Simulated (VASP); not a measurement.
Consider the following.

```
SnZnO3
1.0
    2.67544     1.54467     4.74148
   -2.67544     1.54467     4.74148
    0.00000    -3.08934     4.74148
Zn Sn O
2 2 6
Cartesian
  0.00000   0.00000   4.04074
  0.00000   0.00000  11.15296
  0.00000   0.00000   0.02617
  0.00000   0.00000   7.13840
  1.81920  -0.16778   8.12064
 -0.76429   1.65936   8.12064
 -1.05490  -1.49158   8.12064
 -1.62054   0.05309   5.74990
  0.85625   1.37689   5.74990
  0.76429  -1.42998   5.74990
```

These are PBE GGA, VASP's PBE PAW potentials (set 64) (plane waves; VASP 6.6.1) values and carry that method's errors. Numerical set-up: 400 eV cut-off, 5×5×5 Γ-centred mesh, Fermi-Dirac smearing of 0.020 eV, potentials Zn Sn_d O.

At this cut-off the stress carries a Pulay error, which pulls relaxed volumes low.

**Question.** Give the stress tensor in GPa (positive for a compressed cell).

**Answer.** 
```
-5.31   0.00   0.00
 0.00  -5.31   0.00
 0.00   0.00  -5.45
```
The pressure is its mean diagonal, -5.36 GPa.

The structure comes from a computed database's ZnSnO3 entry; how it stands against other phases isn't given here. The cell was not relaxed at this level.
